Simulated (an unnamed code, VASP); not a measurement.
## One calculation of GaB4, two programs

```
CELL_PARAMETERS angstrom
3.50857 0.00000 0.00000
0.00000 3.50857 0.00000
0.00000 0.00000 3.50857
ATOMIC_POSITIONS crystal
Ga 0.50000 0.50000 0.50000
B 0.83786 0.83786 0.83786
B 0.16214 0.16214 0.83786
B 0.16214 0.83786 0.16214
B 0.83786 0.16214 0.16214
```

Alike in both runs: task relaxation of cell and atoms; functional PBE; k mesh 6 × 6 × 6; occupations gaussian, width 0.1 eV; no spin polarisation.

|  | VASP | unnamed code |
| --- | --- | --- |
| version | VASP 6.6.1 | unnamed code |
| potentials or method | VASP PAW PBE potentials, release 64 (Ga_d, B) | scalar-relativistic, plane waves, PAW |
| plane-wave cutoff (eV) | 600 | 420 |
| valence electrons in the cell | 25 | 25 |

```csv
,VASP,unnamed code,unnamed code less VASP
"gap on the k mesh at the Fermi level, each at its own relaxed structure (eV)",none,none,-
relaxed volume (Å³/atom),10.38,10.39,+0.016
relaxed cell length with the largest relative difference (Å),3.730,3.731,+0.0019
energy change over the relaxation (meV/atom),-184,-183,+0.9
```

A gap of «none» marks a metal or a gap that the smearing closes.

Caveats: the volume moved by over 15 %.

Run times:

- unnamed code: 7.8 s of wall time on 1 thread of an Intel Xeon 6975P-C (Granite Rapids), started by `dft run input.yaml --threads 1 --pin off --max-ram 2048MiB --backend cpu --events-out ev --progress --plain --runs-dir out`.

Each run was timed once on a host shared with other jobs, which can slow it. The unnamed code's time covers its whole relaxation, of 7 steps. The unnamed code was a development build. These times show the scale of the cost.
